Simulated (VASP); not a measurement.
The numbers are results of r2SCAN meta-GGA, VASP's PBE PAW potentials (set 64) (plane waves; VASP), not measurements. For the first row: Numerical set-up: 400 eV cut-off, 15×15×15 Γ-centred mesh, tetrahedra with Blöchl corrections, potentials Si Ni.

```
system                                                         energy (eV/atom)
-------------------------------------------------------------  ----------------
SiNi (relaxed from the rocksalt structure, space group Fm-3m)          -10.2473
Si (diamond)                                                            -8.7749
Ni (fcc)                                                               -11.9422
```

The rocksalt cell of SiNi is hypothetical and was run without spin polarisation; real NiSi is orthorhombic (MnP type) and lies lower in energy. The references are the elements' solids at the same level, with Ni ferromagnetic; no temperature or zero-point terms are added.

Problem. What is the formation energy per atom of SiNi in this hypothetical rocksalt structure?

Solution. The references average (1×(-8.7749) + 1×(-11.9422))/2 = -10.3586 eV, so the formation energy is -10.2473 − (-10.3586) = 0.111 eV/atom.
